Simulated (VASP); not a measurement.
Crystal: TcS2.

```
Tc S
1.0
     1.83292    1.05823    5.54160
    -1.83292    1.05823    5.54160
     0.00000   -2.11647    5.54160
Tc S
1 2
Direct
  0.00000 0.00000 0.00000
  0.25200 0.25200 0.25200
  0.74800 0.74800 0.74800
```

The cell was built by a generator and needn't be a form met in nature.

Base run:

- Program: VASP 6.6.1
- Functional: LDA
- Potentials or basis: VASP PAW LDA potentials, release 64 (Tc_pv, S)
- Cutoff: 520 eV
- k mesh: 6 × 6 × 6
- Occupations: gaussian, width 0.05 eV
- Spin: no spin polarisation
- Hubbard terms: Tc d U = 7 eV

Its results: band gap on the k mesh none (metal or under the smearing width); pressure -17.7 GPa; largest force 1.389 eV/Å.

Q: The run is repeated on the same cell with these changes: spin from no spin polarisation to collinear spin, random start; further incar settings from ALGO = Fast; EDIFF = 1e-07 to ALGO = Fast; EDIFF = 1e-06. What comes out?

A: Band gap on the k mesh 0.86 eV, indirect (least direct gap 0.89 eV); pressure -9.5 GPa; net moment -1.00 μB per cell; site moments Tc -1.06; S +0.03 μB; largest force 0.722 eV/Å.

Caveats: U without spin polarisation on a metal has little footing (some runs); forces of over 1 eV/Å show positions far from the minimum, so gaps and moduli don't describe the material at rest (some runs).

A k mesh can miss the band edges.

Of two timed runs behind this (LDA+U single point; inputs of 3 atoms), the shorter needed 2.9 min of wall time and the longer 4.7 min, on one MPI rank of Intel Xeon Platinum 8375C (Ice Lake). Launch command: `mpirun -np 1 vasp_std > vasp.out`. The hosts were shared with other jobs.
